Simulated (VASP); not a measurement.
# In4Hg3Pb (a cell with a defect) in VASP: further runs

The runs below take In4Hg3Pb (a cell with a defect) through single point, with PBE.

Everything below comes from runs of VASP 6.6.1. Logs are shortened: lines on timing, memory, paths and dates and some standing lists are left out, and cuts for length are marked.

## (1) The crystal as given

The cell holds a defect, 8 atoms: a = 6.961 Å, b = 7.041 Å, c = 4.771 Å, α = 71.11°, β = 107.55°, γ = 118.90°.

The cell was built by a generator and needn't be a form met in nature.

## (2) Single point, PBE

Input file INCAR:

```
PREC = Accurate ; ENCUT = 520
EDIFF = 1E-7 ; ISMEAR = -1
SIGMA = 0.1 ; LREAL = False
LASPH = True ; NELM = 100
ALGO = Fast ; ISIF = 2
LWAVE = False ; LCHARG = True
GGA = PE ; LELF = True
LVHAR = True ; NBANDS = 61
```

Input file KPOINTS:

```
regular mesh
0
Gamma
  3 3 3
```

Input file POSCAR:

```
In4Hg3Pb
1.0
    1.8503070000      5.1319690000     -4.3241280000
   -5.3872760000      1.0436400000      4.4117340000
    1.7244540000      1.0654590000      4.3187580000
Hg Pb In
3 1 4
Direct
    0.9980558269      0.9947071479      0.0065129379
    0.5105860960      0.5249663146      0.9576146419
    0.9670242109      0.4646721615      0.5103896752
    0.5409131248      0.0142818419      0.5023867744
    0.2871169742      0.3062618317      0.4998216644
    0.7270160798      0.7791119094      0.5106537775
    0.6974207020      0.1929610469      0.9915451558
    0.2700112037      0.7716225328      0.9915799040
```

Potentials or basis: VASP PAW PBE potentials, release 64 (Hg, Pb_d, In_d).

Launch:

```console
cat potpaw_PBE.64/Hg/POTCAR potpaw_PBE.64/Pb_d/POTCAR potpaw_PBE.64/In_d/POTCAR > POTCAR
mpirun -np 1 vasp_std > vasp.out
```

OUTCAR:

```text
PREC = Accurate
   ENCUT = 520
   EDIFF = 1E-7
   ISMEAR = -1
   LREAL = False
   LASPH = True
   NELM = 100
   ISIF = 2
   GGA = PE

 ion  position               nearest neighbor table
   1  0.998  0.995  0.007-   6 2.89   7 3.00   8 3.01   6 3.04   5 3.15   5 3.26   4 3.39   2 3.42
                             3 3.45   3 3.67   2 3.71   4 3.77
   2  0.511  0.525  0.958-   6 2.62   5 2.72   8 3.00   5 3.00   7 3.12   6 3.24   4 3.37   1 3.42
                             3 3.57   3 3.64   1 3.71   4 3.75
   3  0.967  0.465  0.510-   5 2.95   7 2.96   4 3.13   7 3.18   8 3.21   8 3.24   6 3.36   1 3.45
                             2 3.57   2 3.64   1 3.67   4 4.00
   4  0.541  0.014  0.502-   6 2.53   7 2.65   7 2.69   8 2.98   8 3.04   3 3.13   5 3.29   2 3.37
                             1 3.39   2 3.75   1 3.77   3 4.00
   5  0.287  0.306  0.500-   2 2.72   3 2.95   2 3.00   1 3.15   1 3.26   6 3.26   4 3.29   7 3.35
                             8 3.42   8 3.70   6 3.87   7 3.93
   6  0.727  0.779  0.511-   4 2.53   2 2.62   1 2.89   1 3.04   7 3.20   2 3.24   5 3.26   3 3.36
                             8 3.38   8 3.80   5 3.87   7 3.96
   7  0.697  0.193  0.992-   4 2.65   4 2.69   3 2.96   1 3.00   8 3.02   2 3.12   3 3.18   6 3.20
                             5 3.35   5 3.93   6 3.96
   8  0.270  0.772  0.992-   4 2.98   2 3.00   1 3.01   7 3.02   4 3.04   3 3.21   3 3.24   6 3.38
                             5 3.42   5 3.70   6 3.80

  LATTYP: Found a triclinic cell.
 ALAT       =     7.1173008254
 B/A-ratio  =     1.9353171395
 C/A-ratio  =     2.3926002341
 COS(alpha) =     0.0087527975
 COS(beta)  =     0.6457118037
 COS(gamma) =     0.7606116113

  Lattice vectors:

 A1 = (   3.5369690000,  -6.1756090000,  -0.0876060000)
 A2 = (   3.4111160000, -10.2421190000,   8.5552800000)
 A3 = (   5.4753370000,  -9.3501670000, -13.1368560000)

Analysis of symmetry for initial positions (statically):
=====================================================================
 Subroutine PRICEL returns:
 Original cell was already a primitive cell.

 Routine SETGRP: Setting up the symmetry group for a
 triclinic supercell.

 Subroutine GETGRP returns: Found  1 space group operations
 (whereof  1 operations were pure point group operations)
 out of a pool of  2 trial point group operations.

The static configuration has the point symmetry C_1 .

Analysis of symmetry for dynamics (positions and initial velocities):
=====================================================================
 Subroutine PRICEL returns:
 Original cell was already a primitive cell.

 Routine SETGRP: Setting up the symmetry group for a
 triclinic supercell.

 Subroutine GETGRP returns: Found  1 space group operations
 (whereof  1 operations were pure point group operations)
 out of a pool of  2 trial point group operations.

The dynamic configuration has the point symmetry C_1 .

 Subroutine INISYM returns: Found  1 space group operations
 (whereof  1 operations are pure point group operations),
 and found     1 'primitive' translations

----------------------------------------------------------------------------------------

                                     Primitive cell

  volume of cell :     190.6900

  direct lattice vectors                    reciprocal lattice vectors
     1.850307000  5.131969000 -4.324128000    -0.001013651  0.161907688 -0.039538684
    -5.387276000  1.043640000  4.411734000    -0.140389722  0.081009962  0.036071210
     1.724454000  1.065459000  4.318758000     0.142397179  0.079355028  0.155112439

  length of vectors
     6.961237302  7.040974651  4.770808646     0.166668636  0.166051258  0.225020101

  position of ions in fractional coordinates (direct lattice)
     0.998055827  0.994707148  0.006512938
     0.510586096  0.524966315  0.957614642
     0.967024211  0.464672161  0.510389675
     0.540913125  0.014281842  0.502386774
     0.287116974  0.306261832  0.499821664
     0.727016080  0.779111909  0.510653777
     0.697420702  0.192961047  0.991545156
     0.270011204  0.771622533  0.991579904

  ion indices of the primitive-cell ions
   primitive index   ion index
                 1           1
                 2           2
                 3           3
                 4           4
                 5           5
                 6           6
                 7           7
                 8           8

----------------------------------------------------------------------------------------

 KPOINTS: regular mesh

Automatic generation of k-mesh.
 Grid dimensions read from file:
 generate k-points for:    3    3    3

 Generating k-lattice:

  Cartesian coordinates                     Fractional coordinates (reciprocal lattice)
    -0.000337884  0.053969229 -0.013179561     0.333333333  0.000000000  0.000000000
    -0.046796574  0.027003321  0.012023737    -0.000000000  0.333333333 -0.000000000
     0.047465726  0.026451676  0.051704146     0.000000000 -0.000000000  0.333333333

  Length of vectors
     0.055556212  0.055350419  0.075006700

  Shift w.r.t. Gamma in fractional coordinates (k-lattice)
     0.000000000  0.000000000  0.000000000

 Subroutine IBZKPT returns following result:
 ===========================================

 Found     14 irreducible k-points:

 Following reciprocal coordinates:
            Coordinates               Weight
  0.000000  0.000000  0.000000      1.000000
  0.333333  0.000000  0.000000      2.000000
 -0.000000  0.333333 -0.000000      2.000000
  0.333333  0.333333 -0.000000      2.000000
 -0.333333  0.333333 -0.000000      2.000000
  0.000000 -0.000000  0.333333      2.000000
  0.333333 -0.000000  0.333333      2.000000
 -0.333333 -0.000000  0.333333      2.000000
  0.000000  0.333333  0.333333      2.000000
  0.333333  0.333333  0.333333      2.000000
 -0.333333  0.333333  0.333333      2.000000
  0.000000 -0.333333  0.333333      2.000000
  0.333333 -0.333333  0.333333      2.000000
 -0.333333 -0.333333  0.333333      2.000000
   k-points           NKPTS =     14   k-points in BZ     NKDIM =     14   number of bands    NBANDS=     61
   number of dos      NEDOS =    301   number of ions     NIONS =      8
   total plane-waves  NPLWV = 104976
   dimension x,y,z NGX =    54 NGY =   54 NGZ =   36
   dimension x,y,z NGXF=   108 NGYF=  108 NGZF=   72
   ions per type =               3   1   4
   NGX,Y,Z   is equivalent  to a cutoff of  12.90, 12.75, 12.54 a.u.
   NGXF,Y,Z  is equivalent  to a cutoff of  25.79, 25.50, 25.09 a.u.
 SYSTEM =  unknown system
   PREC   = accura    normal or accurate (medium, high low for compatibility)
   ISTART =      0    job   : 0-new  1-cont  2-samecut
   ICHARG =      2    charge: 1-file 2-atom 10-const
   ISPIN  =      1    spin polarized calculation?
   LNONCOLLINEAR =      F non collinear calculations
   LSORBIT =      F    spin-orbit coupling
   LASPH  =      T    aspherical Exc in radial PAW
   ENCUT  =  520.0 eV  38.22 Ry    6.18 a.u.  12.94 13.09  8.87*2*pi/ulx,y,z
   NELM   =    100;   NELMIN=  2; NELMDL= -5     # of ELM steps
   EDIFF  = 0.1E-06   stopping-criterion for ELM
   LREAL  =      F    real-space projection
   EDIFFG = 0.1E-05   stopping-criterion for IOM
   NSW    =      0    number of steps for IOM
   IBRION =     -1    ionic relax: 0-MD 1-quasi-New 2-CG
   NFREE  =      0    steps in history (QN), initial steepest desc. (CG)
   ISIF   =      2    stress and relaxation
   ISYM   =      2    0-nonsym 1-usesym 2-fastsym
   POTIM  = 0.5000    time-step for ionic-motion
   TEBEG  =    0.0;   TEEND  =   0.0 temperature during run
   PSTRESS=    0.0 pullay stress
   NELECT =     102.0000    total number of electrons
   NUPDOWN=      -1.0000    fix difference up-down
   EMIN   =  10.00;   EMAX   =-10.00  energy-range for DOS
   EFERMI =   0.00;   METHOD = LEGACY
   ISMEAR =    -1;   SIGMA  =   0.10  broadening in eV -4-tet -1-fermi 0-gaus
   EFERMI_NEDOS =   21; number of points for ismear=-14 and -15
   IALGO  =     68    algorithm
   IMIX   =      4    mixing-type and parameters
     AMIX     =   0.40;   BMIX     =  1.00
     AMIX_MAG =   1.60;   BMIX_MAG =  1.00
  volume/ion in A,a.u.               =      23.84       160.85
  Fermi-wavevector in a.u.,A,eV,Ry     =   1.328920  2.511295 24.028285  1.766029
  Thomas-Fermi vector in A             =   2.458122
   LORBIT       =      0    0 simple, 1 ext, 2 COOP (PROOUT), +10 PAW based schemes
   GGA     = PE    functional components
   LHFCALC =     F    Hartree Fock is set to
   AEXX    =    0.0000 exact exchange contribution
   IVDW    =     0    specifies the selected vdW correction
   LEPSILON=     F    determine dielectric tensor
   LRPA    =     F    only Hartree local field effects (RPA)
 non-spin polarized calculation
 RMM-DIIS sequential band-by-band and
  energy-cutoff  :      520.00
  volume of cell :      190.69
 maximum number of plane-waves:      5153
 NGX is ok and might be reduce to    54
   NGX = 25   NGY = 27   NGZ = 17

 number of electron     102.0000007 magnetization

 Free energy of the ion-electron system (eV)
  ---------------------------------------------------
  ext. energy  EPLUGINS =         0.00000000
  ---------------------------------------------------
  free energy    TOTEN  =       -10.88532138 eV

  energy without entropy =      -10.75390150  energy(sigma->0) =      -10.81961144

 E-fermi :   6.8652     XC(G=0): -10.7504

 val. band max:        6.8419218266   @ k =   0.0000  -0.0000   0.3333
 cond. band min:       6.9454679516   @ k =   0.3333   0.0000   0.0000
 fundamental gap:      0.1035461250
 Fermi energy:         6.8652275547

 k-point     1 :       0.0000    0.0000    0.0000
  band No.  band energies     occupation
      1     -11.1099      2.00000
      2     -10.9465      2.00000
      3     -10.9034      2.00000
      4     -10.7498      2.00000
      5     -10.7407      2.00000
      6      -8.5686      2.00000
[... 53 lines left out ...]
     60      11.9627      0.00000
     61      12.3675      0.00000

 k-point     2 :       0.3333    0.0000    0.0000
  band No.  band energies     occupation
      1     -11.1097      2.00000
      2     -10.9459      2.00000
      3     -10.9034      2.00000
      4     -10.7488      2.00000
      5     -10.7398      2.00000
      6      -8.5631      2.00000
[... 53 lines left out ...]
     60      11.1905      0.00000
     61      11.4968      0.00000

 k-point     3 :      -0.0000    0.3333   -0.0000
  band No.  band energies     occupation
      1     -11.1095      2.00000
      2     -10.9457      2.00000
      3     -10.9036      2.00000
      4     -10.7483      2.00000
      5     -10.7403      2.00000
      6      -8.5592      2.00000
[... 693 lines left out ...]
     60      12.0985      0.00000
     61      12.8712      0.00000

 k-point    14 :      -0.3333   -0.3333    0.3333
  band No.  band energies     occupation
      1     -11.1074      2.00000
      2     -10.9702      2.00000
      3     -10.9584      2.00000
      4     -10.7536      2.00000
      5     -10.7436      2.00000
      6      -8.4992      2.00000
[... 53 lines left out ...]
     60      10.5490      0.00000
     61      12.4841      0.00000

------------------------ aborting loop because EDIFF is reached ----------------------------------------

  FORCE on cell =-STRESS in cart. coord.  units (eV):
  Direction    XX          YY          ZZ          XY          YZ          ZX
  --------------------------------------------------------------------------------------
  -------------------------------------------------------------------------------------
  Total       17.8122252     13.5488585     22.0069492     -0.3246921      0.6568044      0.0515474
  in kB      149.6583274    113.8375180    184.9024011     -2.7280630      5.5184712      0.4331009
  external PRESSURE =     149.4660822 kB  Pullay stress =       0.0000000 kB

 VOLUME and BASIS-vectors are now :
 -----------------------------------------------------------------------------
  energy-cutoff  :      520.00
  volume of cell :      190.69
      direct lattice vectors                 reciprocal lattice vectors
     1.850307000  5.131969000 -4.324128000    -0.001013651  0.161907688 -0.039538684
    -5.387276000  1.043640000  4.411734000    -0.140389722  0.081009962  0.036071210
     1.724454000  1.065459000  4.318758000     0.142397179  0.079355028  0.155112439

 POSITION                                       TOTAL-FORCE (eV/Angst)
 -----------------------------------------------------------------------------------
     -3.50082      6.16705      0.10079         0.272520      0.728154      0.208460
     -0.23204      4.18849      4.24388         1.524823      0.166653      1.656401
      0.16612      5.99149      0.07272        -0.759546      0.293754      0.203154
      1.79026      3.32613     -0.10628        -1.701932     -2.389900      2.740413
     -0.25674      2.32564      2.26822         0.153858     -1.045277     -0.929360
     -1.97149      5.08822      2.49891         1.817329      1.811049     -4.198247
      1.96078      4.83697      2.11780        -1.801593      1.925215      0.077208
     -1.94741      3.24747      6.51902         0.494541     -1.489648      0.241971
 -----------------------------------------------------------------------------------
    total drift:                                0.000340     -0.000667      0.000095

  FREE ENERGIE OF THE ION-ELECTRON SYSTEM (eV)
  ---------------------------------------------------
  free  energy   TOTEN  =       -10.8853213762 eV

  energy  without entropy=      -10.7539015025  energy(sigma->0) =      -10.81961144
```

Run time: 4.7 min. Hardware: 1 thread of AMD EPYC 7R13 (Zen 3), shared host; peak memory 0.36 GiB.

What came out:

```yaml
Free_energy: -10.8853 eV
Pressure: 14.9 GPa
Largest_force: 4.920 eV/Å
Band_gap_on_the_k_mesh: none (metal or under the smearing width)
```

Forces in eV/Å, atoms in the order of the input:
```
Hg   0.273  0.728  0.208
Hg   1.525  0.167  1.656
Hg  -0.760  0.294  0.203
Pb  -1.702 -2.390  2.740
In   0.154 -1.045 -0.929
In   1.817  1.811 -4.198
In  -1.802  1.925  0.077
In   0.495 -1.490  0.242
```

Stress tensor (GPa, compression positive):
```
14.97 -0.27  0.04
-0.27 11.38  0.55
 0.04  0.55 18.49
```

Caveat: the k mesh is coarse (spacing up to 0.47 Å⁻¹), so the values aren't converged. The run has no spin-orbit coupling, so splittings on Hg, Pb are missing.

(Part 1 of 2 ends here.)
